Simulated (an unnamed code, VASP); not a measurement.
# RbOsBr3 in two plane-wave programs, part 2 of 2

One calculation is typed for both programs; each brings its own data sets. How far apart do they land? The cell is generated by rule, not measured, and may not be a known phase. The cell is taken from a series of runs on this material, whose earlier steps may have relaxed, scaled, displaced or heated it; both programs get it as it stands.

VASP 6.6.1 and the unnamed code.

So far: The structure; VASP: relaxation of cell and atoms, PBE.

The structure was built from a prototype and need not be the compound's stable phase.

### 3. The unnamed code: relaxation of cell and atoms, PBE

Level of this step: the unnamed code beside VASP: Kohn-Sham DFT, plane waves, PBE (unnamed code).

The unnamed code runs on its default PAW (the set named soft_2) files.

The same cell, functional, mesh and smearing now go to the unnamed code, which takes its cutoff from its data sets.

Input file input.yaml:

```yaml
crystal:
  lattice:
    - [5.6628, 0.0, 0.0]
    - [0.0, 5.6628, 0.0]
    - [0.0, 0.0, 5.6628]
  atoms:
    - { symbol: Rb, position: [0.0, 0.0, 0.0] }
    - { symbol: Os, position: [0.5, 0.5, 0.5] }
    - { symbol: Br, position: [0.5, 0.5, 0.0] }
    - { symbol: Br, position: [0.5, 0.0, 0.5] }
    - { symbol: Br, position: [0.0, 0.5, 0.5] }
kpoints:
  mp_grid: { grid: [4, 4, 4] }
hamiltonian:
  xc: pbe
scf:
  occupations: { method: fermi_dirac, width: 0.02 }
relax:
  f_tol: 0.01
  max_steps: 80
  cell: {}
```

Launch:

```sh
$ dft run input.yaml --threads 4 --pin off --max-ram 9216MiB --backend cpu --events-out ev --progress --plain --runs-dir out
```

Numbers of over 12 decimals in the logs are rounded to 6 here.

The program printed:

```text
Engine: dft, aarch64-unknown-linux-gnu
Pseudopotentials: kind: paw
Pseudopotential: Rb, paw, valence charge 9, recommended cutoff 420 eV (normal), Rb.paw
Pseudopotential: Os, paw, valence charge 16, recommended cutoff 420 eV (normal), Os.paw
Pseudopotential: Br, paw, valence charge 7, recommended cutoff 420 eV (normal), Br.paw
Functional definition: PBE
  parameter kappa = 0.804
  parameter beta = 0.066725
  exchange = pbe_x(kappa = kappa, mu = beta*pi^2/3)
  correlation = pbe_c(beta = beta)
Crystal: 5 atoms, lattice volume = 181.591 Å³
Basis set: ecut = 420 eV, 3575 PW (Γ), exchange–correlation on 80×80×80 points (8 copies of the dense FFT grid, shifted against one another)
Bands: 28, of which v1, the nominal top of the filled ones, is band 23 counted from 1 (22 counted from 0)
Symmetry: 48 space group operations
Space group: Pm-3m (ITA 221), of the structure as read, at distance tolerance 5.7e-5 Å
k-points: 10 of 64
Non-local potential: Rb, projectors of the file, l = 0: 3, l = 1: 2, l = 2: 2
Non-local potential: Os, projectors of the file, l = 0: 3, l = 1: 2, l = 2: 2, l = 3: 1
Non-local potential: Br, projectors of the file, l = 0: 2, l = 1: 2, l = 2: 2
PAW form: soft (Blöchl's): semilocal exchange-correlation on the pseudo side does not see the compensation charge
PAW one-centre angular grid: Rb, 110 points (default); XC on 64 Gauss nodes
PAW one-centre angular grid: Os, 590 points (default); XC on 64 Gauss nodes
PAW one-centre angular grid: Br, 110 points (default); XC on 64 Gauss nodes
Initial density: superposition of atomic densities (neutral atoms: chi_scale 0, normalization atom), corrected by the library's trained network
Initial wavefunctions: pseudopotential atomic-orbital guess
Functional: x = pbe(κ = 0.804, μ = 0.219515), c = pbe(β = 0.066725)
SCF iter   1: F=—  HF=-23001.855979 eV  |F-HF|=—  |Δ(HF+E_count)|=         —  Δρ=1.00e-2  dr2=6.08e-2  ethr=1.77e-3  ⟨swp⟩=8.4  Hψ=1336  notcnv=0
preconditioner: auto → LDOS  [metal: Δε(μ)=0.069 eV  Ē_g=8.745 eV  σ=0.020 eV  W_gap=0.50  n_scr=26 (ndim 8)  ℏωp=16.5 eV  f_vac=0.068  D(μ)=15.19/eV (n_scr^D=178)  β→1.0]
SCF iter   2: F=—  HF=-23001.850976 eV  |F-HF|=—  |Δ(HF+E_count)|=   5.00e-3  Δρ=1.32e-3  dr2=2.39e-3  ethr=1.32e-4  ⟨swp⟩=2.4  Hψ=483  notcnv=0  defer=4
SCF iter   3: F=—  HF=-23001.850667 eV  |F-HF|=—  |Δ(HF+E_count)|=   3.09e-4  Δρ=5.51e-4  dr2=9.50e-4  ethr=5.20e-6  ⟨swp⟩=2.3  Hψ=530  notcnv=0  defer=4
SCF iter   4: F=—  HF=-23001.850819 eV  |F-HF|=—  |Δ(HF+E_count)|=   1.51e-4  Δρ=2.80e-4  dr2=4.10e-4  ethr=2.07e-6  ⟨swp⟩=1.4  Hψ=351  notcnv=0  defer=4
SCF iter   5: F=—  HF=-23001.850794 eV  |F-HF|=—  |Δ(HF+E_count)|=   2.50e-5  Δρ=2.16e-4  dr2=2.15e-4  ethr=8.91e-7  ⟨swp⟩=1.0  Hψ=276  notcnv=0  defer=4
SCF iter   6: F=—  HF=-23001.850755 eV  |F-HF|=—  |Δ(HF+E_count)|=   3.88e-5  Δρ=1.20e-4  dr2=5.80e-5  ethr=4.67e-7  ⟨swp⟩=1.1  Hψ=279  notcnv=0  defer=4
SCF iter   7: F=—  HF=-23001.850649 eV  |F-HF|=—  |Δ(HF+E_count)|=   1.06e-4  Δρ=2.95e-5  dr2=1.53e-6  ethr=1.26e-7  ⟨swp⟩=1.9  Hψ=308  notcnv=0  defer=4
SCF iter   8: F=-23001.850650 eV  HF=-23001.850650 eV  |F-HF|=1.74e-8  |Δ(HF+E_count)|=   1.70e-6  Δρ=6.63e-6  dr2=7.26e-8  ethr=2.17e-10  ⟨swp⟩=4.0  Hψ=1349  notcnv=0
SCF 1 converged in 8 iterations: F = -23001.850650 eV  dr2 = 7.26e-8
  greatest PAW one-centre occupation: 1.000 electrons in one spin orbital (limit 2), on the Os atom at site 1 (counted from 0), in its partial waves of l = 0
relax step   1: F+E_penalty+E_count = -23001.85065043 eV  Δ(F+E_penalty+E_count) = +0.000e0 eV  max|allowed force component| = 6.053e-28 eV/Å  Δτ_max = 0.0000 Å  P = -5.954 GPa  Ω = 181.591 Å³  (8 SCF iters, dr2 threshold 1.00e-7 eV, accepted)
[...]
relax step   3: F+E_penalty+E_count = -23002.70541209 eV  Δ(F+E_penalty+E_count) = -8.223e-2 eV  max|allowed force component| = 7.731e-29 eV/Å  Δτ_max = 0.0000 Å  P = +3.152 GPa  Ω = 133.332 Å³  energy of the carried Pulay correction = +3.146e-3 eV  (8 SCF iters, dr2 threshold 5.00e-7 eV, accepted)
[...]
relax step   4: F+E_penalty+E_count = -23002.78223065 eV  Δ(F+E_penalty+E_count) = -7.682e-2 eV  max|allowed force component| = 9.703e-30 eV/Å  Δτ_max = 0.0000 Å  P = -0.475 GPa  Ω = 143.644 Å³  energy of the carried Pulay correction = +2.395e-3 eV  (8 SCF iters, dr2 threshold 5.00e-7 eV, accepted)
[...]
relax step   5: F+E_penalty+E_count = -23002.78477270 eV  Δ(F+E_penalty+E_count) = -2.542e-3 eV  max|allowed force component| = 9.069e-29 eV/Å  Δτ_max = 0.0000 Å  P = -0.000 GPa  Ω = 142.023 Å³  energy of the carried Pulay correction = +2.510e-3 eV  (6 SCF iters, dr2 threshold 5.00e-7 eV, accepted)
[...]
relax step   6: F+E_penalty+E_count = -23002.78131989 eV  Δ(F+E_penalty+E_count) = +3.453e-3 eV  max|allowed force component| = 6.362e-29 eV/Å  Δτ_max = 0.0000 Å  P = +0.002 GPa  Ω = 142.023 Å³  stress off target by 2.43e-3 GPa  SCF on the basis re-selected at this cell (its energy is not comparable with the rows above)  (8 SCF iters)
basis re-selected at this cell: Δ(F+E_penalty+E_count) = +3.453e-3 eV, ΔP = +0.003 GPa vs the last step (what re-selecting the basis moved, of the pressure what is left beyond the Pulay correction that the steps carried, after the strain that the cell walked since its last selection, with what the two solves' SCF thresholds leave and, on support functions, any second-order correction that the steps lacked; it is no measure of the basis error at this ecutwfc). The dense FFT grid was sized anew with the basis: this SCF ran on 36×36×36 points, the steps before it on 40×40×40, so part of this shift can come from that change (see relax.cell in the input reference). [rest of the remark cut]
SCF converged after 8 iterations
Free energy (F): -23002.781320 eV
Harris-Foulkes:  -23002.781320 eV  (|F-HF|=3.64e-12)
Internal energy: -23002.762752 eV  (E = F + TS)
E sigma→0 (E₀):  -23002.772036 eV
Entropy (-TS):   -0.018568 eV (-3.714 meV/atom)
Fermi energy:    6.782665 eV
--- Per-component energies (eV) ---
  E_band       = -415.859432
  E_kinetic    = 1160.073831
  E_local      = -3337.761524  (includes V_loc(G=0)·N_el)
  E_nonlocal   = 381.369455
  E_hartree    = 1196.271881
  E_xc         = -1189.146103
  E_vxc        = -729.622027  (∫ρ·V_xc dr)
  E_paw        = -18370.656040  (= ΣΔE_a)
  E_vpaw       = -282.462876  (= ΣTr[D̂ρ^β])
  E_aug_tail   = -0.000088  (compensation charges beyond the density's cutoff)
  E_ewald      = -2842.914165
  E_smearing   = -0.018568  (= −TS)
  E_closure    = -0.000000  (closes the sum)
  Σ components = -23002.781320   (vs F -23002.781320, Δ=0.00e0)
--- Forces (eV/Å), atoms counted from 1 ---
  atom   1  Rb    -0.00000000    -0.00000000     0.00000000
  atom   2  Os    -0.00000000     0.00000000     0.00000000
  atom   3  Br    -0.00000000    -0.00000000    -0.00000000
  atom   4  Br    -0.00000000     0.00000000     0.00000000
  atom   5  Br     0.00000000    -0.00000000     0.00000000
  max |Σ_I F_I| component: 8.16e-29 eV/Å
--- Stress (GPa, compression-positive) ---
        0.002428      -0.000000       0.000000
       -0.000000       0.002428      -0.000000
        0.000000      -0.000000       0.002428
  P = ⅓ Tr σ = 0.0024 GPa (0.024 kbar)
--- Relaxed structure (5 steps of the walk, 5 accepted, 1 SCFs on fresh bases) ---
  F+E_penalty+E_count = -23002.78131989 eV   max|allowed force component| = 6.362e-29 eV/Å   (the final SCF, on the basis selected at the relaxed cell)
  cell:  # Å, volume = 142.0229 Å³
    - [5.217384, 0, 0]
    - [0, 5.217384, 0]
    - [0, 0, 5.217384]
  atoms:
    - { symbol: Rb, position: [0, 0, 0] }
    - { symbol: Os, position: [0.5, 0.500000, 0.500000] }
    - { symbol: Br, position: [0.5, 0.500000, 0] }
    - { symbol: Br, position: [0.5, 0, 0.500000] }
    - { symbol: Br, position: [0, 0.500000, 0.500000] }
```

Wall time 4.3 s (4 threads of Arm Neoverse V2, shared host); peak memory 0.49 GiB.

### 4. Comparison

Known differences besides the potentials themselves: the data sets hold 46 valence electrons in the unnamed code (on its default PAW (the set named soft_2) files) and 38 in VASP; the cutoff is 420 eV in the unnamed code and 600 eV in VASP; the unnamed code adds a Pulay correction to the stress that steers its cell, VASP none. Total energies have different zeros and are not compared.

The two programs side by side:

| quantity | unnamed code | VASP | difference |
| --- | --- | --- | --- |
| volume (Å³) | 142.02 | 142.43 | -0.28 % |
| edge a after relaxation, in the typed setting (Å) | 5.217 | 5.222 | -0.09 % |

### 5. Results

- difference in volume (relaxation of cell and atoms, PBE): -0.28 %

What this shows: The difference in volume is -0.28 % (relaxation of cell and atoms, PBE), within the 1.2 % picked in this series as the mark of a large difference, as far as the stopping tolerances let one tell. The data sets hold unlike numbers of valence electrons (46 in the unnamed code and 38 in VASP), so part of the differences may come from the potentials. How closely two codes agree says nothing of how well the functional describes the real material.

[Lines on the potential files, build, host, timing and source positions are cut from VASP's logs without a mark.]

[Logs are printed without paths, hosts, clocks, repeated set-up lines and the standing remarks that a program may print on its own settings, such as how far it seeks lower states.]

[Hosts, paths, dates, database ids (printed as entryN), source tags and the programs' standing remarks are cut or masked in the printed files.]

[VASP runs that did not converge can be left out without a line of their own.]
